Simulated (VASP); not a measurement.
# LaS (Fm-3m) in VASP: notebook, part 2 of 2

VASP 6.6.1.

**3. Relaxation of cell and atoms, PBEsol**

This run uses another cell than the first one, of 25.03 Å³/atom.

File INCAR:

```
SYSTEM = LaS
PREC = Accurate
ENCUT = 500
EDIFF = 1E-7
ISMEAR = -1
SIGMA = 0.05
LREAL = .False.
LASPH = .True.
NELM = 200
ALGO = Normal
ISIF = 3
LWAVE = .False.
LCHARG = .False.
GGA = PS
IBRION = 2
NSW = 80
EDIFFG = -0.03
GGA_COMPAT = .False.
NELMIN = 4
LMAXMIX = 6
```

File KPOINTS:

```
Automatic mesh
0
Gamma
  7 7 7
  0 0 0
```

File POSCAR:

```
LaS
1.0
    0.0000000000      2.9250000000      2.9250000000
    2.9250000000      0.0000000000      2.9250000000
    2.9250000000      2.9250000000      0.0000000000
La S
1 1
Direct
    0.0000000000      0.0000000000      0.0000000000
    0.5000000000      0.5000000000      0.5000000000
```

Potentials or basis: VASP PAW PBE potentials, release 64 (La, S).

Command:

```
$ cat potpaw_PBE.64/La/POTCAR potpaw_PBE.64/S/POTCAR > POTCAR
$ mpirun -np 1 vasp_std > vasp.out
```

OUTCAR:

```text
SYSTEM = LaS
   PREC = Accurate
   ENCUT = 500
   EDIFF = 1E-7
   ISMEAR = -1
   LREAL = .False.
   LASPH = .True.
   NELM = 200
   ISIF = 3
   GGA = PS
   IBRION = 2
   NSW = 80
   EDIFFG = -0.03
   NELMIN = 4

 ion  position               nearest neighbor table
   1  0.000  0.000  0.000-   2 2.92   2 2.92   2 2.92   2 2.92   2 2.92   2 2.92
   2  0.500  0.500  0.500-   1 2.92   1 2.92   1 2.92   1 2.92   1 2.92   1 2.92

  LATTYP: Found a face centered cubic cell.
 ALAT       =     5.8500000000

  Lattice vectors:

 A1 = (   0.0000000000,   2.9250000000,   2.9250000000)
 A2 = (   2.9250000000,   0.0000000000,   2.9250000000)
 A3 = (   2.9250000000,   2.9250000000,   0.0000000000)

Analysis of symmetry for initial positions (statically):
=====================================================================
 Subroutine PRICEL returns:
 Original cell was already a primitive cell.

 Routine SETGRP: Setting up the symmetry group for a
 face centered cubic supercell.

 Subroutine GETGRP returns: Found 48 space group operations
 (whereof 48 operations were pure point group operations)
 out of a pool of 48 trial point group operations.

The static configuration has the point symmetry O_h .

Analysis of symmetry for dynamics (positions and initial velocities):
=====================================================================
 Subroutine PRICEL returns:
 Original cell was already a primitive cell.

 Routine SETGRP: Setting up the symmetry group for a
 face centered cubic supercell.

 Subroutine GETGRP returns: Found 48 space group operations
 (whereof 48 operations were pure point group operations)
 out of a pool of 48 trial point group operations.

The dynamic configuration has the point symmetry O_h .

 Subroutine INISYM returns: Found 48 space group operations
 (whereof 48 operations are pure point group operations),
[... 100 lines left out ...]
   TEBEG  =    0.0;   TEEND  =   0.0 temperature during run
   PSTRESS=    0.0 pullay stress
   NELECT =      17.0000    total number of electrons
   NUPDOWN=      -1.0000    fix difference up-down
   EMIN   =  10.00;   EMAX   =-10.00  energy-range for DOS
   EFERMI =   0.00;   METHOD = LEGACY
   ISMEAR =    -1;   SIGMA  =   0.05  broadening in eV -4-tet -1-fermi 0-gaus
   EFERMI_NEDOS =   21; number of points for ismear=-14 and -15
   IALGO  =     38    algorithm
   IMIX   =      4    mixing-type and parameters
     AMIX     =   0.40;   BMIX     =  1.00
     AMIX_MAG =   1.60;   BMIX_MAG =  1.00
  volume/ion in A,a.u.               =      25.03       168.88
  Fermi-wavevector in a.u.,A,eV,Ry     =   1.142234  2.158510 17.751516  1.304700
  Thomas-Fermi vector in A             =   2.278933
   LORBIT       =      0    0 simple, 1 ext, 2 COOP (PROOUT), +10 PAW based schemes
   GGA     = PS    functional components
   LHFCALC =     F    Hartree Fock is set to
   AEXX    =    0.0000 exact exchange contribution
   IVDW    =     0    specifies the selected vdW correction
   LEPSILON=     F    determine dielectric tensor
   LRPA    =     F    only Hartree local field effects (RPA)
 conjugate gradient relaxation of ions
 non-spin polarized calculation
  energy-cutoff  :      500.00
  volume of cell :       50.05
 maximum number of plane-waves:      1283
 NGX is ok and might be reduce to    30
   NGX = 15   NGY = 15   NGZ = 15

--------------------------------------- Ionic step        1  -------------------------------------------

 number of electron      16.9999998 magnetization

 Free energy of the ion-electron system (eV)
  ---------------------------------------------------
  ext. energy  EPLUGINS =         0.00000000
  ---------------------------------------------------
  free energy    TOTEN  =       -14.18584820 eV

  energy without entropy =      -14.17286217  energy(sigma->0) =      -14.17935519

------------------------ aborting loop because EDIFF is reached ----------------------------------------

  FORCE on cell =-STRESS in cart. coord.  units (eV):
  Direction    XX          YY          ZZ          XY          YZ          ZX
  --------------------------------------------------------------------------------------
  -------------------------------------------------------------------------------------
  Total       -0.6171443     -0.6171443     -0.6171443     -0.0000000      0.0000000      0.0000000
  in kB      -19.7555762    -19.7555762    -19.7555762     -0.0000000      0.0000000      0.0000000
  external PRESSURE =     -19.7555762 kB  Pullay stress =       0.0000000 kB
[... 59 lines left out ...]
--------------------------------------- Ionic step        3  -------------------------------------------

 number of electron      16.9999999 magnetization

 Free energy of the ion-electron system (eV)
  ---------------------------------------------------
  ext. energy  EPLUGINS =         0.00000000
  ---------------------------------------------------
  free energy    TOTEN  =       -14.19303105 eV

  energy without entropy =      -14.18032655  energy(sigma->0) =      -14.18667880

 E-fermi :   9.1133     XC(G=0): -10.3527

 val. band max:        9.0841723097   @ k =  -0.1429   0.1429   0.0000
 cond. band min:       9.1341821119   @ k =   0.1429   0.0000   0.0000
 fundamental gap:      0.0500098022
 Fermi energy:         9.1132774920

 k-point     1 :       0.0000    0.0000    0.0000
  band No.  band energies     occupation
      1     -23.9052      2.00000
      2      -7.4115      2.00000
      3      -7.4115      2.00000
      4      -7.4115      2.00000
      5      -4.8774      2.00000
      6       5.7934      2.00000
      7       5.7934      2.00000
      8       5.7934      2.00000
      9       9.1856      0.38097
     10       9.1856      0.38097
     11       9.1856      0.38097
     12      10.1989      0.00000
[... 312 lines left out ...]
  FREE ENERGIE OF THE ION-ELECTRON SYSTEM (eV)
  ---------------------------------------------------
  free  energy   TOTEN  =       -14.1930310484 eV

  energy  without entropy=      -14.1803265453  energy(sigma->0) =      -14.18667880

 reached required accuracy - stopping structural energy minimisation
```

OSZICAR:

```text
N       E                     dE             d eps       ncg     rms          rms(c)
DAV:   1     0.154572802448E+03    0.15457E+03   -0.59143E+03   480   0.175E+03
DAV:   2     0.144386187796E+01   -0.15313E+03   -0.15033E+03   744   0.265E+02
DAV:   3    -0.132366907374E+02   -0.14681E+02   -0.13936E+02   712   0.121E+02
[... 36 lines left out ...]
DAV:   7    -0.141930295518E+02   -0.11020E-05   -0.23270E-05   872   0.578E-02    0.809E-03
DAV:   8    -0.141930303420E+02   -0.79024E-06   -0.29788E-06   696   0.164E-02    0.405E-03
DAV:   9    -0.141930309840E+02   -0.64199E-06   -0.73096E-07   876   0.808E-03    0.475E-03
DAV:  10    -0.141930310460E+02   -0.61951E-07   -0.36849E-06   644   0.168E-02    0.102E-03
DAV:  11    -0.141930310484E+02   -0.24143E-08   -0.19738E-07   528   0.600E-03
   3 F= -.14193031E+02 E0= -.14186679E+02  d E =-.718285E-02
```

Wall time 26 s (1 thread of Intel Xeon 6975P-C (Granite Rapids), shared host); peak memory 0.18 GiB.

Results:

- Free energy: -14.1930 eV
- Relaxed volume: 24.46 Å³/atom
- Relaxed cell: a = 4.105 Å, b = 4.105 Å, c = 4.105 Å, α = 60.00°, β = 60.00°, γ = 60.00°
- Space group after relaxing (to 0.1 Å): Fm-3m (No. 225)
- Energy gained by relaxing: 3.6 meV/atom
- Ionic steps: 3
- Pressure after relaxing: 0.0 GPa
- Band gap on the k mesh: zero (an odd number of electrons rules out a gap without spin polarisation)

The path:
| step | energy change (eV) | largest force (eV/Å) | pressure (GPa) | volume (Å³) |
| --- | --- | --- | --- | --- |
| 1 | 0.0000 | 0.0000 | -1.98 | 50.05 |
| 2 | -0.0005 | 0.0000 | 2.06 | 47.85 |
| 3 | -0.0072 | 0.0000 | -0.01 | 48.91 |

Final structure:
```yaml
crystal:
  lattice:
    - [0.00000, 2.90264, 2.90264]
    - [2.90264, 0.00000, 2.90264]
    - [2.90264, 2.90264, 0.00000]
  atoms:
    - { symbol: La, position: [0.00000, 0.00000, 0.00000] }
    - { symbol: S, position: [0.50000, 0.50000, 0.50000] }
```

Levels at points of the mesh, in eV from the Fermi level:
```csv
k point,band 6,band 7,band 8,band 9,band 10,band 11
"(0.00, 0.00, 0.00)",-3.32,-3.32,-3.32,0.07,0.07,0.07
```

Caveat: the PAW data sets were made with another functional, which shifts forces and pressure a little; spin-orbit coupling is left out, which moves the levels of the heavy elements.
